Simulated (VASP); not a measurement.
# LaCuS2 (P1) in VASP: further runs

LaCuS2 is run at these levels: r2SCAN; tasks: single point.

All numbers are computed with VASP 6.6.1; they aren't measurements. Logs are shortened: lines on timing, memory, paths and dates and some standing lists are left out, and cuts for length are marked.

### Step 1. The cell of the first run

The typed cell holds 4 atoms: a = 6.182 Å, b = 6.182 Å, c = 6.182 Å, α = 39.05°, β = 39.05°, γ = 39.05°.

### Step 2. Single point, r2SCAN

POSCAR reads:

```
LaCuS2
1.0
    2.0659896073      1.1927996559      5.7030646401
   -2.0659896073      1.1927996559      5.7030646401
    0.0000000000     -2.3855993118      5.7030646401
Cu La S
1 1 2
Direct
    1.0429862092     -0.0871559714      0.0773130583
    0.4816364235      0.5334004786      0.4774383787
    0.1916505290      0.3354416686      0.2401217963
    0.6792111919      0.7419888552      0.7618030900
```

INCAR.step1 reads:

```
PREC = Accurate
ENCUT = 520
ISMEAR = -1
SIGMA = 0.19
LREAL = F
LASPH = T
NELM = 80
NBANDS = 25
GGA = PE
ALGO = Normal
EDIFF = 1E-4
LWAVE = T
LCHARG = F
```

INCAR.step2 reads:

```
PREC = Accurate
ENCUT = 520
EDIFF = 1E-6
ISMEAR = -1
SIGMA = 0.19
LREAL = F
LASPH = T
NELM = 80
ALGO = Normal
ISIF = 2
LWAVE = F
LCHARG = T
METAGGA = R2SCAN
LMIXTAU = T
LELF = T
LVHAR = T
NBANDS = 25
ISTART = 1
```

KPOINTS reads:

```
regular mesh
0
Gamma
  4 4 4
```

Potentials or basis: VASP PAW PBE potentials, release 64 (Cu, La, S).

Launch:

```sh
> cat potpaw_PBE.64/Cu/POTCAR potpaw_PBE.64/La/POTCAR potpaw_PBE.64/S/POTCAR > POTCAR
> cp INCAR.step1 INCAR
> mpirun -np 1 vasp_std > vasp.out
> cp INCAR.step2 INCAR
> mpirun -np 1 vasp_std > vasp.out
```

OUTCAR:

```text
PREC = Accurate
   ENCUT = 520
   EDIFF = 1E-6
   ISMEAR = -1
   LREAL = F
   LASPH = T
   NELM = 80
   ISIF = 2
   METAGGA = R2SCAN
   ISTART = 1

 ion  position               nearest neighbor table
   1  0.043  0.913  0.077-   4 2.28   3 2.32   4 2.46
   2  0.482  0.533  0.477-   3 2.71   4 2.81   3 2.87   3 2.99   4 3.04   4 3.07
   3  0.192  0.335  0.240-   1 2.32   2 2.71   2 2.87   2 2.99
   4  0.679  0.742  0.762-   1 2.28   1 2.46   2 2.81   2 3.04   2 3.07

  LATTYP: Found a trigonal (rhomboedric) cell.
 ALAT       =     6.1819115463
 COS(alpha) =     0.7766218513

  Lattice vectors:

 A1 = (   2.0659896073,   1.1927996559,   5.7030646401)
 A2 = (  -2.0659896073,   1.1927996559,   5.7030646401)
 A3 = (   0.0000000000,  -2.3855993118,   5.7030646401)

Analysis of symmetry for initial positions (statically):
=====================================================================
 Subroutine PRICEL returns:
 Original cell was already a primitive cell.

 Routine SETGRP: Setting up the symmetry group for a
 trigonal (rhombohedral) supercell.

 Subroutine GETGRP returns: Found  1 space group operations
 (whereof  1 operations were pure point group operations)
 out of a pool of 12 trial point group operations.

The static configuration has the point symmetry C_1 .

Analysis of symmetry for dynamics (positions and initial velocities):
=====================================================================
 Subroutine PRICEL returns:
 Original cell was already a primitive cell.

 Routine SETGRP: Setting up the symmetry group for a
 trigonal (rhombohedral) supercell.

 Subroutine GETGRP returns: Found  1 space group operations
 (whereof  1 operations were pure point group operations)
 out of a pool of 12 trial point group operations.

The dynamic configuration has the point symmetry C_1 .

 Subroutine INISYM returns: Found  1 space group operations
 (whereof  1 operations are pure point group operations),
 and found     1 'primitive' translations

----------------------------------------------------------------------------------------

                                     Primitive cell

  volume of cell :      84.3248

  direct lattice vectors                    reciprocal lattice vectors
     2.065989607  1.192799656  5.703064640     0.242014770  0.139727293  0.058448107
    -2.065989607  1.192799656  5.703064640    -0.242014770  0.139727293  0.058448107
     0.000000000 -2.385599312  5.703064640     0.000000000 -0.279454585  0.058448107

  length of vectors
     6.181911546  6.181911546  6.181911546     0.285501395  0.285501395  0.285501395

  position of ions in fractional coordinates (direct lattice)
     0.042986209  0.912844029  0.077313058
     0.481636423  0.533400479  0.477438379
     0.191650529  0.335441669  0.240121796
     0.679211192  0.741988855  0.761803090

  ion indices of the primitive-cell ions
   primitive index   ion index
                 1           1
                 2           2
                 3           3
                 4           4

----------------------------------------------------------------------------------------

 KPOINTS: regular mesh

Automatic generation of k-mesh.
 Grid dimensions read from file:
 generate k-points for:    4    4    4

 Generating k-lattice:

  Cartesian coordinates                     Fractional coordinates (reciprocal lattice)
     0.060503693  0.034931823  0.014612027     0.250000000  0.000000000  0.000000000
    -0.060503693  0.034931823  0.014612027     0.000000000  0.250000000  0.000000000
     0.000000000 -0.069863646  0.014612027     0.000000000  0.000000000  0.250000000

  Length of vectors
     0.071375349  0.071375349  0.071375349

  Shift w.r.t. Gamma in fractional coordinates (k-lattice)
     0.000000000  0.000000000  0.000000000

 Subroutine IBZKPT returns following result:
 ===========================================

 Found     36 irreducible k-points:

 Following reciprocal coordinates:
            Coordinates               Weight
  0.000000  0.000000  0.000000      1.000000
  0.250000  0.000000  0.000000      2.000000
  0.000000  0.250000  0.000000      2.000000
  0.000000  0.000000  0.250000      2.000000
  0.500000  0.000000  0.000000      1.000000
  0.000000  0.500000  0.000000      1.000000
[... 16 lines left out ...]
  0.250000  0.250000  0.250000      2.000000
  0.500000  0.250000  0.250000      2.000000
 [... further k-points ...]
   k-points           NKPTS =     36   k-points in BZ     NKDIM =     36   number of bands    NBANDS=     25
   number of dos      NEDOS =    301   number of ions     NIONS =      4
   total plane-waves  NPLWV = 110592
   dimension x,y,z NGX =    48 NGY =   48 NGZ =   48
   dimension x,y,z NGXF=    96 NGYF=   96 NGZF=   96
   ions per type =               1   1   2
   NGX,Y,Z   is equivalent  to a cutoff of  12.91, 12.91, 12.91 a.u.
   NGXF,Y,Z  is equivalent  to a cutoff of  25.82, 25.82, 25.82 a.u.
 SYSTEM =  unknown system
   PREC   = accura    normal or accurate (medium, high low for compatibility)
   ISTART =      1    job   : 0-new  1-cont  2-samecut
   ICHARG =      0    charge: 1-file 2-atom 10-const
   ISPIN  =      1    spin polarized calculation?
   LNONCOLLINEAR =      F non collinear calculations
   LSORBIT =      F    spin-orbit coupling
   LASPH  =      T    aspherical Exc in radial PAW
   ENCUT  =  520.0 eV  38.22 Ry    6.18 a.u.  11.49 11.49 11.49*2*pi/ulx,y,z
   NELM   =     80;   NELMIN=  2; NELMDL=  0     # of ELM steps
   EDIFF  = 0.1E-05   stopping-criterion for ELM
   LREAL  =      F    real-space projection
   EDIFFG = 0.1E-04   stopping-criterion for IOM
   NSW    =      0    number of steps for IOM
   IBRION =     -1    ionic relax: 0-MD 1-quasi-New 2-CG
   NFREE  =      0    steps in history (QN), initial steepest desc. (CG)
   ISIF   =      2    stress and relaxation
   ISYM   =      2    0-nonsym 1-usesym 2-fastsym
   POTIM  = 0.5000    time-step for ionic-motion
   TEBEG  =    0.0;   TEEND  =   0.0 temperature during run
   PSTRESS=    0.0 pullay stress
   NELECT =      34.0000    total number of electrons
   NUPDOWN=      -1.0000    fix difference up-down
   EMIN   =  10.00;   EMAX   =-10.00  energy-range for DOS
   EFERMI =   0.00;   METHOD = LEGACY
   ISMEAR =    -1;   SIGMA  =   0.19  broadening in eV -4-tet -1-fermi 0-gaus
   EFERMI_NEDOS =   21; number of points for ismear=-14 and -15
   IALGO  =     38    algorithm
   IMIX   =      4    mixing-type and parameters
     AMIX     =   0.40;   BMIX     =  1.00
     AMIX_MAG =   1.60;   BMIX_MAG =  1.00
  volume/ion in A,a.u.               =      21.08       142.26
  Fermi-wavevector in a.u.,A,eV,Ry     =   1.209436  2.285502 19.901710  1.462734
  Thomas-Fermi vector in A             =   2.345013
   LORBIT       =      0    0 simple, 1 ext, 2 COOP (PROOUT), +10 PAW based schemes
   METAGGA = R2SCAN    functional components
   LHFCALC =     F    Hartree Fock is set to
   AEXX    =    0.0000 exact exchange contribution
   IVDW    =     0    specifies the selected vdW correction
   LEPSILON=     F    determine dielectric tensor
   LRPA    =     F    only Hartree local field effects (RPA)
 non-spin polarized calculation
  energy-cutoff  :      520.00
  volume of cell :       84.32
 maximum number of plane-waves:      2295
 NGX is ok and might be reduce to    48
   NGX = 23   NGY = 23   NGZ = 23

 number of electron      34.0000000 magnetization

 Free energy of the ion-electron system (eV)
  ---------------------------------------------------
  ext. energy  EPLUGINS =         0.00000000
  ---------------------------------------------------
  free energy    TOTEN  =       -62.23529072 eV

  energy without entropy =      -62.21832922  energy(sigma->0) =      -62.22680997

 E-fermi :   7.2922     XC(G=0): -10.7353

 val. band max:        6.4352563544   @ k =  -0.2500   0.5000   0.2500
 cond. band min:       7.8248849501   @ k =   0.5000   0.5000   0.0000
 fundamental gap:      1.3896285956
 Fermi energy:         7.2921502114

 k-point     1 :       0.0000    0.0000    0.0000
  band No.  band energies     occupation
      1     -26.7424      2.00000
      2     -10.5142      2.00000
      3      -9.8801      2.00000
      4      -9.8533      2.00000
      5      -7.1449      2.00000
      6      -5.1534      2.00000
[... 17 lines left out ...]
     24       9.7633      0.00000
     25      10.0088      0.00000

 k-point     2 :       0.2500    0.0000    0.0000
  band No.  band energies     occupation
      1     -26.7156      2.00000
      2     -10.4074      2.00000
      3     -10.3154      2.00000
      4      -9.9244      2.00000
      5      -6.5987      2.00000
      6      -5.4950      2.00000
[... 17 lines left out ...]
     24       9.8514      0.00000
     25      10.0307      0.00000

 k-point     3 :       0.0000    0.2500    0.0000
  band No.  band energies     occupation
      1     -26.7167      2.00000
      2     -10.4444      2.00000
      3     -10.2195      2.00000
      4      -9.9436      2.00000
      5      -6.7360      2.00000
      6      -5.3733      2.00000
[... 17 lines left out ...]
     24       9.9210      0.00000
     25      10.0544      0.00000

 k-point     4 :       0.0000    0.0000    0.2500
  band No.  band energies     occupation
      1     -26.7156      2.00000
      2     -10.3817      2.00000
      3     -10.3389      2.00000
      4      -9.9326      2.00000
      5      -6.5389      2.00000
      6      -5.5653      2.00000
[... 17 lines left out ...]
     24       9.8708      0.00000
     25      10.0151      0.00000
[... 477 lines left out ...]
 k-point    22 :       0.0000    0.5000    0.5000
  band No.  band energies     occupation
      1     -26.6884      2.00000
      2     -10.7600      2.00000
      3     -10.1885      2.00000
      4      -9.9924      2.00000
      5      -6.2711      2.00000
      6      -5.6110      2.00000
[... 17 lines left out ...]
     24      10.0262      0.00000
     25      10.0651      0.00000

 k-point    23 :       0.2500    0.2500    0.2500
  band No.  band energies     occupation
      1     -26.7422      2.00000
      2     -10.5804      2.00000
      3      -9.8801      2.00000
      4      -9.8538      2.00000
      5      -6.8486      2.00000
      6      -5.4174      2.00000
[... 17 lines left out ...]
     24       9.7607      0.00000
     25       9.9766      0.00000

 k-point    24 :       0.5000    0.2500    0.2500
  band No.  band energies     occupation
      1     -26.7154      2.00000
      2     -10.4419      2.00000
      3     -10.3299      2.00000
      4      -9.9251      2.00000
      5      -6.4784      2.00000
      6      -5.4872      2.00000
[... 17 lines left out ...]
     24       9.9217      0.00000
     25       9.9839      0.00000

 [... further k-points ...]
[... 5 lines left out ...]
  --------------------------------------------------------------------------------------
  -------------------------------------------------------------------------------------
  Total        0.6633032      1.2005470      1.2820910      0.8726842     -0.3773102      1.3540121
  in kB       12.6028125     22.8104884     24.3598303     16.5810694     -7.1689236     25.7263364
  external PRESSURE =      19.9243771 kB  Pullay stress =       0.0000000 kB

 VOLUME and BASIS-vectors are now :
 -----------------------------------------------------------------------------
  energy-cutoff  :      520.00
  volume of cell :       84.32
      direct lattice vectors                 reciprocal lattice vectors
     2.065989607  1.192799656  5.703064640     0.242014770  0.139727293  0.058448107
    -2.065989607  1.192799656  5.703064640    -0.242014770  0.139727293  0.058448107
     0.000000000 -2.385599312  5.703064640     0.000000000 -0.279454585  0.058448107

 POSITION                                       TOTAL-FORCE (eV/Angst)
 -----------------------------------------------------------------------------------
     -1.79712      0.95568      5.89208        -0.150822     -0.235851      0.090407
     -0.10694      0.07176      8.51168        -0.464122     -0.557937     -0.087233
     -0.29707      0.05588      4.37547         0.727268     -0.113298     -0.851984
     -0.12970     -0.12215     12.44981        -0.112324      0.907086      0.848810
 -----------------------------------------------------------------------------------
    total drift:                                0.000683     -0.001235      0.005590

  FREE ENERGIE OF THE ION-ELECTRON SYSTEM (eV)
  ---------------------------------------------------
  free  energy   TOTEN  =       -62.2352907232 eV

  energy  without entropy=      -62.2183292203  energy(sigma->0) =      -62.22680997
```

It took 14 min on 1 thread of Intel Xeon Platinum 8488C (Sapphire Rapids), shared host; peak memory 0.41 GiB.

Results:

```
Free energy            : -62.2353 eV
Pressure               : 2.0 GPa
Largest force          : 1.247 eV/Å
Band gap on the k mesh : 1.39 eV (least direct gap 1.82 eV)
```

Forces in eV/Å, atoms in the order of the input:
```
Cu  -0.151 -0.236  0.090
La  -0.464 -0.558 -0.087
S    0.727 -0.113 -0.852
S   -0.112  0.907  0.849
```

Caveat: the k points lie up to 0.45 Å⁻¹ apart; the atoms stand as in a frame of molecular dynamics; the PAW data sets were made with another functional, which shifts forces and pressure a little; spin-orbit coupling is left out, which moves the levels of the heavy elements. A k mesh can miss the band edges.

### Step 3. Single point, r2SCAN

POSCAR reads:

```
LaCuS2
1.0
    2.0659896073      1.1927996559      5.7030646401
   -2.0659896073      1.1927996559      5.7030646401
    0.0000000000     -2.3855993118      5.7030646401
Cu La S
1 1 2
Direct
    1.0549609561     -0.1139752241      0.1095818799
    0.4752840645      0.5404344406      0.4754388877
    0.1975058828      0.2798131700      0.2414806205
    0.7012891354      0.7602182799      0.7417350153
```

INCAR.step1 reads:

```
SYSTEM = LaCuS2
  PREC = Accurate
  ENCUT = 520
  ISMEAR = -1
  SIGMA = 0.19
  LREAL = .FALSE.
  LASPH = .TRUE.
  NELM = 60
  NBANDS = 25
  GGA = PE
  ALGO = Normal
  EDIFF = 1E-4
  LWAVE = .TRUE.
  LCHARG = .FALSE.
```

INCAR.step2 reads:

```
SYSTEM = LaCuS2
  PREC = Accurate
  ENCUT = 520
  EDIFF = 1E-7
  ISMEAR = -1
  SIGMA = 0.19
  LREAL = .FALSE.
  LASPH = .TRUE.
  NELM = 60
  ALGO = Normal
  ISIF = 2
  LWAVE = .FALSE.
  LCHARG = .FALSE.
  METAGGA = R2SCAN
  LMIXTAU = .TRUE.
  NBANDS = 25
  ISTART = 1
```

KPOINTS reads:

```
Automatic mesh
0
G
  4 4 4
  0 0 0
```

Potentials or basis: VASP PAW PBE potentials, release 64 (Cu, La, S).

Launch:

```sh
> cat potpaw_PBE.64/Cu/POTCAR potpaw_PBE.64/La/POTCAR potpaw_PBE.64/S/POTCAR > POTCAR
> cp INCAR.step1 INCAR
> mpirun -np 1 vasp_std > vasp.out
> cp INCAR.step2 INCAR
> mpirun -np 1 vasp_std > vasp.out
```

OUTCAR:

```text
SYSTEM = LaCuS2
   PREC = Accurate
   ENCUT = 520
   EDIFF = 1E-7
   ISMEAR = -1
   LREAL = .FALSE.
   LASPH = .TRUE.
   NELM = 60
   ISIF = 2
   METAGGA = R2SCAN
   ISTART = 1

 ion  position               nearest neighbor table
   1  0.055  0.886  0.110-   4 2.30   4 2.36   3 2.59   2 3.07
   2  0.475  0.540  0.475-   3 2.65   3 2.71   3 2.79   4 2.81   4 2.93   4 2.95   1 3.07
   3  0.198  0.280  0.241-   1 2.59   2 2.65   2 2.71   2 2.79
   4  0.701  0.760  0.742-   1 2.30   1 2.36   2 2.81   2 2.93   2 2.95

  LATTYP: Found a trigonal (rhomboedric) cell.
 ALAT       =     6.1819115463
 COS(alpha) =     0.7766218513

  Lattice vectors:

 A1 = (   2.0659896073,   1.1927996559,   5.7030646401)
 A2 = (  -2.0659896073,   1.1927996559,   5.7030646401)
 A3 = (   0.0000000000,  -2.3855993118,   5.7030646401)

Analysis of symmetry for initial positions (statically):
=====================================================================
 Subroutine PRICEL returns:
[... 166 lines left out ...]

 Free energy of the ion-electron system (eV)
  ---------------------------------------------------
  ext. energy  EPLUGINS =         0.00000000
  ---------------------------------------------------
  free energy    TOTEN  =       -62.30981921 eV

  energy without entropy =      -62.30417676  energy(sigma->0) =      -62.30699798

 E-fermi :   7.1674     XC(G=0): -10.6881

 val. band max:        6.0224140451   @ k =   0.0000   0.5000   0.0000
 cond. band min:       7.9336355181   @ k =   0.5000   0.0000   0.5000
 fundamental gap:      1.9112214731
 Fermi energy:         7.1673833727

 k-point     1 :       0.0000    0.0000    0.0000
  band No.  band energies     occupation
      1     -26.5101      2.00000
      2     -10.4852      2.00000
      3      -9.7358      2.00000
      4      -9.7054      2.00000
      5      -7.1465      2.00000
      6      -5.2516      2.00000
[... 661 lines left out ...]
     24      10.2066      0.00000
     25      10.3256      0.00000

 [... further k-points ...]
[... 5 lines left out ...]
  --------------------------------------------------------------------------------------
  -------------------------------------------------------------------------------------
  Total        3.4926239      2.4055499      2.7392051     -0.1621168     -0.4003241      1.1478596
  in kB       66.3601284     45.7056374     52.0451124     -3.0802325     -7.6061892     21.8094231
  external PRESSURE =      54.7036260 kB  Pullay stress =       0.0000000 kB

 VOLUME and BASIS-vectors are now :
 -----------------------------------------------------------------------------
  energy-cutoff  :      520.00
  volume of cell :       84.32
      direct lattice vectors                 reciprocal lattice vectors
     2.065989607  1.192799656  5.703064640     0.242014770  0.139727293  0.058448107
    -2.065989607  1.192799656  5.703064640    -0.242014770  0.139727293  0.058448107
     0.000000000 -2.385599312  5.703064640     0.000000000 -0.279454585  0.058448107

 POSITION                                       TOTAL-FORCE (eV/Angst)
 -----------------------------------------------------------------------------------
     -1.71697      0.86099      5.99145         0.310244     -0.069897     -0.227542
     -0.13460      0.07734      8.50417        -0.073687     -0.728320     -0.450776
     -0.17005     -0.00673      4.09936         0.061217      0.534786      1.272468
     -0.12175     -0.02620     12.56523        -0.297774      0.263431     -0.594150
 -----------------------------------------------------------------------------------
    total drift:                               -0.000338      0.003129     -0.003692

  FREE ENERGIE OF THE ION-ELECTRON SYSTEM (eV)
  ---------------------------------------------------
  free  energy   TOTEN  =       -62.3098192060 eV

  energy  without entropy=      -62.3041767556  energy(sigma->0) =      -62.30699798
```

Wall time 11 min (1 thread of Intel Xeon Platinum 8488C (Sapphire Rapids), shared host); peak memory 0.41 GiB.

Results:

* Free energy: -62.3098 eV
* Pressure: 5.5 GPa
* Largest force: 1.382 eV/Å
* Band gap on the k mesh: 1.91 eV (least direct gap 2.21 eV)

Forces on the atoms (eV/Å):
```
Cu   0.310 -0.070 -0.228
La  -0.074 -0.728 -0.451
S    0.061  0.535  1.272
S   -0.298  0.263 -0.594
```

Levels at points of the mesh, in eV from the valence-band top:
```
           k point  band 14  band 15  band 16  band 17  band 18  band 19  band 20  band 21
(0.00, 0.00, 0.00)    -1.44    -0.55    -0.30    -0.17     2.90     3.01     3.33     3.56
(0.50, 0.00, 0.00)    -1.41    -1.06    -0.78    -0.27     3.09     3.32     3.77     3.86
(0.00, 0.50, 0.00)    -1.31    -1.25    -0.05     0.00     2.93     3.42     3.75     3.82
(0.00, 0.00, 0.50)    -1.43    -1.08    -0.81    -0.28     3.17     3.43     3.76     3.86
(0.50, 0.50, 0.00)    -1.32    -1.18    -0.80    -0.42     2.12     3.53     3.69     3.75
(0.50, 0.00, 0.50)    -1.26    -0.88    -0.46    -0.30     1.91     3.48     3.65     3.73
(0.00, 0.50, 0.50)    -1.33    -1.10    -0.83    -0.43     2.08     3.46     3.67     3.74
(0.50, 0.50, 0.50)    -1.39    -1.03    -0.27    -0.16     2.70     3.22     3.28     3.64
```

Caveat: the k points lie up to 0.45 Å⁻¹ apart; the atoms stand as in a frame of molecular dynamics; the PAW data sets were made with another functional, which shifts forces and pressure a little; spin-orbit coupling is left out, which moves the levels of the heavy elements. A k mesh can miss the band edges.
